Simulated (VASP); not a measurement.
# MoPt3 (Pm-3m) in VASP: single point with PBE

Aim: the single point of MoPt3 with PBE.

All numbers are computed with VASP 6.6.1; they aren't measurements. Logs are shortened: lines on timing, memory, paths and dates and some standing lists are left out, and cuts for length are marked.

## 1. The cell of the first run

The structure is cubic, space group Pm-3m (No. 221). Conventional cell: a = 3.907 Å, b = 3.907 Å, c = 3.907 Å, α = 90.00°, β = 90.00°, γ = 90.00°. Within 3.6 Å of Pt (site symmetry 4/mmm) lie 8 Pt at 2.76 Å and 4 Mo at 2.76 Å. Within 3.6 Å of Mo (site symmetry m-3m) lie 12 Pt at 2.76 Å.

## 2. Single point, PBE

The input, INCAR:

```
ALGO     = Normal         # electronic algorithm
EDIFF    = 1E-6           # SCF threshold, eV
ENCUT    = 500            # plane-wave cutoff, eV
GGA      = PE             # functional
GGA_COMPAT= F            
ISIF     = 2              # what is computed and relaxed
ISMEAR   = 1              # smearing method
LASPH    = T              # aspherical terms in the spheres
LCHARG   = T              # write CHGCAR
LELF     = T              # ELF
LREAL    = F              # projectors in reciprocal space
LVHAR    = T            
LWAVE    = F              # write WAVECAR
NBANDS   = 30             # bands
NELM     = 120            # most SCF steps
PREC     = Accurate       # precision mode
SIGMA    = 0.0142         # smearing width, eV
```

The input, KPOINTS:

```
k-points
0
Gamma
  7 7 7
```

The input, POSCAR:

```
MoPt3
1.0
    3.9068760000      0.0000000000      0.0000000000
    0.0000000000      3.9068760000      0.0000000000
    0.0000000000      0.0000000000      3.9068760000
Pt Mo
3 1
Direct
    0.0000000000      0.5000000000      0.5000000000
    0.5000000000      0.0000000000      0.5000000000
    0.5000000000      0.5000000000      0.0000000000
    0.0000000000      0.0000000000      0.0000000000
```

Potentials or basis: VASP PAW PBE potentials, release 64 (Pt, Mo_sv).

Launch:

```
$ cat potpaw_PBE.64/Pt/POTCAR potpaw_PBE.64/Mo_sv/POTCAR > POTCAR
$ mpirun -np 1 vasp_std > vasp.out
```

OUTCAR:

```text
EDIFF = 1E-6
   ENCUT = 500
   GGA = PE
   ISIF = 2
   ISMEAR = 1
   LASPH = T
   LREAL = F
   NELM = 120
   PREC = Accurate

 ion  position               nearest neighbor table
   1  0.000  0.500  0.500-   2 2.76   3 2.76   4 2.76   3 2.76   4 2.76   2 2.76   4 2.76   4 2.76
                             2 2.76   3 2.76   3 2.76   2 2.76
   2  0.500  0.000  0.500-   1 2.76   3 2.76   4 2.76   3 2.76   4 2.76   1 2.76   3 2.76   3 2.76
                             1 2.76   4 2.76   4 2.76   1 2.76
   3  0.500  0.500  0.000-   1 2.76   2 2.76   4 2.76   1 2.76   2 2.76   2 2.76   4 2.76   2 2.76
                             1 2.76   4 2.76   1 2.76   4 2.76
   4  0.000  0.000  0.000-   1 2.76   2 2.76   3 2.76   1 2.76   2 2.76   1 2.76   3 2.76   1 2.76
                             2 2.76   3 2.76   2 2.76   3 2.76

  LATTYP: Found a simple cubic cell.
 ALAT       =     3.9068760000

  Lattice vectors:

 A1 = (   3.9068760000,   0.0000000000,   0.0000000000)
 A2 = (   0.0000000000,   3.9068760000,   0.0000000000)
 A3 = (   0.0000000000,   0.0000000000,   3.9068760000)

Analysis of symmetry for initial positions (statically):
=====================================================================
 Subroutine PRICEL returns:
 Original cell was already a primitive cell.

 Routine SETGRP: Setting up the symmetry group for a
 simple cubic supercell.

 Subroutine GETGRP returns: Found 48 space group operations
 (whereof 48 operations were pure point group operations)
 out of a pool of 48 trial point group operations.

The static configuration has the point symmetry O_h .

Analysis of symmetry for dynamics (positions and initial velocities):
=====================================================================
 Subroutine PRICEL returns:
 Original cell was already a primitive cell.

 Routine SETGRP: Setting up the symmetry group for a
 simple cubic supercell.

 Subroutine GETGRP returns: Found 48 space group operations
 (whereof 48 operations were pure point group operations)
 out of a pool of 48 trial point group operations.

The dynamic configuration has the point symmetry O_h .

 Subroutine INISYM returns: Found 48 space group operations
 (whereof 48 operations are pure point group operations),
 and found     1 'primitive' translations

----------------------------------------------------------------------------------------

                                     Primitive cell

  volume of cell :      59.6333

  direct lattice vectors                    reciprocal lattice vectors
     3.906876000  0.000000000  0.000000000     0.255958981  0.000000000  0.000000000
     0.000000000  3.906876000  0.000000000     0.000000000  0.255958981  0.000000000
     0.000000000  0.000000000  3.906876000     0.000000000  0.000000000  0.255958981

  length of vectors
     3.906876000  3.906876000  3.906876000     0.255958981  0.255958981  0.255958981

  position of ions in fractional coordinates (direct lattice)
     0.000000000  0.500000000  0.500000000
     0.500000000  0.000000000  0.500000000
     0.500000000  0.500000000  0.000000000
     0.000000000  0.000000000  0.000000000

  ion indices of the primitive-cell ions
   primitive index   ion index
                 1           1
                 2           2
                 3           3
                 4           4

----------------------------------------------------------------------------------------

 KPOINTS: k-points

Automatic generation of k-mesh.
 Grid dimensions read from file:
 generate k-points for:    7    7    7

 Generating k-lattice:

  Cartesian coordinates                     Fractional coordinates (reciprocal lattice)
     0.036565569  0.000000000  0.000000000     0.142857143  0.000000000  0.000000000
     0.000000000  0.036565569  0.000000000     0.000000000  0.142857143  0.000000000
     0.000000000  0.000000000  0.036565569     0.000000000  0.000000000  0.142857143

  Length of vectors
     0.036565569  0.036565569  0.036565569

  Shift w.r.t. Gamma in fractional coordinates (k-lattice)
     0.000000000  0.000000000  0.000000000

 Subroutine IBZKPT returns following result:
 ===========================================

 Found     20 irreducible k-points:

 Following reciprocal coordinates:
            Coordinates               Weight
  0.000000  0.000000  0.000000      1.000000
  0.142857  0.000000  0.000000      6.000000
  0.285714  0.000000  0.000000      6.000000
  0.428571  0.000000  0.000000      6.000000
  0.142857  0.142857  0.000000     12.000000
  0.285714  0.142857  0.000000     24.000000
[... 12 lines left out ...]
  0.428571  0.428571  0.285714     24.000000
  0.428571  0.428571  0.428571      8.000000
   k-points           NKPTS =     20   k-points in BZ     NKDIM =     20   number of bands    NBANDS=     30
   number of dos      NEDOS =    301   number of ions     NIONS =      4
   total plane-waves  NPLWV =  21952
   dimension x,y,z NGX =    28 NGY =   28 NGZ =   28
   dimension x,y,z NGXF=    56 NGYF=   56 NGZF=   56
   ions per type =               3   1
   NGX,Y,Z   is equivalent  to a cutoff of  11.91, 11.91, 11.91 a.u.
   NGXF,Y,Z  is equivalent  to a cutoff of  23.83, 23.83, 23.83 a.u.
 SYSTEM =  unknown system
   PREC   = accura    normal or accurate (medium, high low for compatibility)
   ISTART =      0    job   : 0-new  1-cont  2-samecut
   ICHARG =      2    charge: 1-file 2-atom 10-const
   ISPIN  =      1    spin polarized calculation?
   LNONCOLLINEAR =      F non collinear calculations
   LSORBIT =      F    spin-orbit coupling
   LASPH  =      T    aspherical Exc in radial PAW
   ENCUT  =  500.0 eV  36.75 Ry    6.06 a.u.   7.12  7.12  7.12*2*pi/ulx,y,z
   NELM   =    120;   NELMIN=  2; NELMDL= -5     # of ELM steps
   EDIFF  = 0.1E-05   stopping-criterion for ELM
   LREAL  =      F    real-space projection
   EDIFFG = 0.1E-04   stopping-criterion for IOM
   NSW    =      0    number of steps for IOM
   IBRION =     -1    ionic relax: 0-MD 1-quasi-New 2-CG
   NFREE  =      0    steps in history (QN), initial steepest desc. (CG)
   ISIF   =      2    stress and relaxation
   ISYM   =      2    0-nonsym 1-usesym 2-fastsym
   POTIM  = 0.5000    time-step for ionic-motion
   TEBEG  =    0.0;   TEEND  =   0.0 temperature during run
   PSTRESS=    0.0 pullay stress
   NELECT =      44.0000    total number of electrons
   NUPDOWN=      -1.0000    fix difference up-down
   EMIN   =  10.00;   EMAX   =-10.00  energy-range for DOS
   EFERMI =   0.00;   METHOD = LEGACY
   ISMEAR =     1;   SIGMA  =   0.01  broadening in eV -4-tet -1-fermi 0-gaus
   EFERMI_NEDOS =   21; number of points for ismear=-14 and -15
   IALGO  =     38    algorithm
   IMIX   =      4    mixing-type and parameters
     AMIX     =   0.40;   BMIX     =  1.00
     AMIX_MAG =   1.60;   BMIX_MAG =  1.00
  volume/ion in A,a.u.               =      14.91       100.61
  Fermi-wavevector in a.u.,A,eV,Ry     =   1.479322  2.795514 29.774909  2.188394
  Thomas-Fermi vector in A             =   2.593494
   LORBIT       =      0    0 simple, 1 ext, 2 COOP (PROOUT), +10 PAW based schemes
   GGA     = PE    functional components
   LHFCALC =     F    Hartree Fock is set to
   AEXX    =    0.0000 exact exchange contribution
   IVDW    =     0    specifies the selected vdW correction
   LEPSILON=     F    determine dielectric tensor
   LRPA    =     F    only Hartree local field effects (RPA)
 non-spin polarized calculation
 Methfessel and Paxton  Order N= 1 SIGMA  =   0.01
  energy-cutoff  :      500.00
  volume of cell :       59.63
 maximum number of plane-waves:      1528
   NGX = 15   NGY = 15   NGZ = 15

 number of electron      44.0000014 magnetization

 Free energy of the ion-electron system (eV)
  ---------------------------------------------------
  ext. energy  EPLUGINS =         0.00000000
  ---------------------------------------------------
  free energy    TOTEN  =       -29.59690345 eV

  energy without entropy =      -29.59704544  energy(sigma->0) =      -29.59695078

 E-fermi :  12.5002     XC(G=0): -13.5891

 val. band max:       12.4922422221   @ k =   0.2857   0.1429   0.1429
 cond. band min:      12.5265297660   @ k =   0.4286   0.0000   0.0000
 fundamental gap:      0.0342875439
 Fermi energy:        12.5002213964

 k-point     1 :       0.0000    0.0000    0.0000
  band No.  band energies     occupation
      1     -49.0957      2.00000
      2     -23.1796      2.00000
      3     -23.1796      2.00000
      4     -23.1796      2.00000
      5       2.1781      2.00000
      6       4.9682      2.00000
[... 22 lines left out ...]
     29      21.5118      0.00000
     30      21.5118      0.00000

 k-point     2 :       0.1429    0.0000    0.0000
  band No.  band energies     occupation
      1     -49.0953      2.00000
      2     -23.1872      2.00000
      3     -23.1808      2.00000
      4     -23.1808      2.00000
      5       2.4570      2.00000
      6       5.1022      2.00000
[... 22 lines left out ...]
     29      20.4927      0.00000
     30      22.2659      0.00000

 k-point     3 :       0.2857    0.0000    0.0000
  band No.  band energies     occupation
      1     -49.0944      2.00000
      2     -23.2043      2.00000
      3     -23.1834      2.00000
      4     -23.1834      2.00000
      5       3.2421      2.00000
      6       5.3844      2.00000
[... 22 lines left out ...]
     29      19.4757      0.00000
     30      22.2440      0.00000

 k-point     4 :       0.4286    0.0000    0.0000
  band No.  band energies     occupation
      1     -49.0937      2.00000
      2     -23.2179      2.00000
      3     -23.1855      2.00000
      4     -23.1855      2.00000
      5       4.2781      2.00000
      6       5.4415      2.00000
[... 22 lines left out ...]
     29      20.1093      0.00000
     30      21.7740      0.00000

 k-point     5 :       0.1429    0.1429    0.0000
  band No.  band energies     occupation
      1     -49.0950      2.00000
      2     -23.1903      2.00000
      3     -23.1852      2.00000
      4     -23.1819      2.00000
      5       2.7241      2.00000
      6       5.2978      2.00000
[... 22 lines left out ...]
     29      20.2089      0.00000
     30      22.1755      0.00000
[... 394 lines left out ...]
     29      19.5329      0.00000
     30      19.5329      0.00000

 k-point    18 :       0.4286    0.2857    0.2857
  band No.  band energies     occupation
      1     -49.0930      2.00000
      2     -23.2068      2.00000
      3     -23.2003      2.00000
      4     -23.1937      2.00000
      5       4.8489      2.00000
      6       5.4491      2.00000
[... 22 lines left out ...]
     29      18.4363      0.00000
     30      19.5384      0.00000

 k-point    19 :       0.4286    0.4286    0.2857
  band No.  band energies     occupation
      1     -49.0930      2.00000
      2     -23.2038      2.00000
      3     -23.2015      2.00000
      4     -23.1952      2.00000
      5       4.9268      2.00000
      6       5.2189      2.00000
[... 22 lines left out ...]
     29      18.9187      0.00000
     30      19.8248      0.00000

 k-point    20 :       0.4286    0.4286    0.4286
  band No.  band energies     occupation
      1     -49.0931      2.00000
      2     -23.2003      2.00000
      3     -23.1980      2.00000
      4     -23.1980      2.00000
      5       4.7389      2.00000
      6       4.8857      2.00000
[... 22 lines left out ...]
     29      18.8815      0.00000
     30      18.8815      0.00000

------------------------ aborting loop because EDIFF is reached ----------------------------------------

  FORCE on cell =-STRESS in cart. coord.  units (eV):
  Direction    XX          YY          ZZ          XY          YZ          ZX
  --------------------------------------------------------------------------------------
  -------------------------------------------------------------------------------------
  Total        4.4858241      4.4858241      4.4858241      0.0000000      0.0000000     -0.0000000
  in kB      120.5213377    120.5213377    120.5213377      0.0000000      0.0000000     -0.0000000
  external PRESSURE =     120.5213377 kB  Pullay stress =       0.0000000 kB

 VOLUME and BASIS-vectors are now :
 -----------------------------------------------------------------------------
  energy-cutoff  :      500.00
  volume of cell :       59.63
      direct lattice vectors                 reciprocal lattice vectors
     3.906876000  0.000000000  0.000000000     0.255958981  0.000000000  0.000000000
     0.000000000  3.906876000  0.000000000     0.000000000  0.255958981  0.000000000
     0.000000000  0.000000000  3.906876000     0.000000000  0.000000000  0.255958981

 POSITION                                       TOTAL-FORCE (eV/Angst)
 -----------------------------------------------------------------------------------
      0.00000      1.95344      1.95344         0.000000      0.000000      0.000000
      1.95344      0.00000      1.95344         0.000000      0.000000      0.000000
      1.95344      1.95344      0.00000         0.000000      0.000000      0.000000
      0.00000      0.00000      0.00000         0.000000      0.000000      0.000000
 -----------------------------------------------------------------------------------
    total drift:                                0.000000      0.000000      0.000000

  FREE ENERGIE OF THE ION-ELECTRON SYSTEM (eV)
  ---------------------------------------------------
  free  energy   TOTEN  =       -29.5969034525 eV

  energy  without entropy=      -29.5970454442  energy(sigma->0) =      -29.59695078
```

Run time: 17 s. Hardware: 1 thread of Intel Xeon 8481C, shared host; peak memory 0.17 GiB.

What came out:

- Free energy: -29.5969 eV
- Pressure: 12.1 GPa
- Band gap on the k mesh: zero (bands 22 and 23 overlap by 1.58 eV)

Caveat: the cell stands under pressure; spin-orbit coupling is left out, which moves the levels of the heavy elements.

The gap in the log of VASP goes by the Fermi energy; the results here count the filled bands.